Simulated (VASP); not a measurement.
An input for Quantum ESPRESSO's pw.x (written as the equivalent of a VASP run, and not itself run):

```
&CONTROL
  calculation = 'scf'
  pseudo_dir = './pseudo'
  outdir = './out'
  tprnfor = .true.
  tstress = .true.
/
&SYSTEM
  ibrav = 0
  nat = 2
  ntyp = 1
  ecutwfc = 102
  occupations = 'smearing'
  smearing = 'methfessel-paxton'
  degauss = 0.00735
  input_dft = 'pbe'
/
&ELECTRONS
  conv_thr = 7.3e-09
  electron_maxstep = 100
/
ATOMIC_SPECIES
  Cd 112.414 Cd.upf
CELL_PARAMETERS angstrom
     1.4516681   -2.5921271    0.0000000
     1.4516681    2.5921271    0.0000000
     0.0000000    0.0000000    5.6754762
ATOMIC_POSITIONS crystal
  Cd   0.3333330  0.6666670  0.2500000
  Cd   0.6666670  0.3333330  0.7500000
K_POINTS automatic
  14 14 6 0 0 0
```

Question: Write the VASP files for the same calculation (PBE).

Answer: One answer among several that fit: 
### INCAR
```
! general
SYSTEM  = Cd
PREC    = Accurate
ENCUT   = 480   ! plane-wave cut-off (eV)
LREAL   = F   ! projection in real space or not
LASPH   = T   ! aspherical one-centre terms

! electronic loop
EDIFF   = 1E-7   ! SCF stop (eV)
NELM    = 100   ! most electronic steps
ALGO    = Normal
LMAXMIX = 4   ! l cut-off of mixed one-centre charges

! smearing
ISMEAR  = 1   ! Methfessel-Paxton
SIGMA   = 0.1   ! width (eV)

! functional
GGA     = PE

! ions
ISIF    = 2   ! forces and stress, cell fixed

! output
LWAVE   = F
LCHARG  = F
```

### POSCAR
```
Cd
1
    1.4516681352    -2.5921270691     0.0000000000
    1.4516681352     2.5921270691     0.0000000000
    0.0000000000     0.0000000000     5.6754761724
Cd
2
Direct
  0.3333330000   0.6666670000   0.2500000000
  0.6666670000   0.3333330000   0.7500000000
```

### KPOINTS
```
Automatic mesh
0
Gamma
14 14 6
0 0 0
```

POTCAR, in this order: Cd (PBE.64 set). Program: vasp_std.

The two are equivalent in intent, not identical: the potentials are each code's own (VASP's PAW set, PseudoDojo norm-conserving files in pw.x), so ENCUT and ecutwfc are chosen apart and not converted; conv_thr bounds pw.x's estimated SCF error, while EDIFF bounds the energy change between steps.

The compound is Cd in the hcp structure. This cell was strained or had an atom moved on purpose.
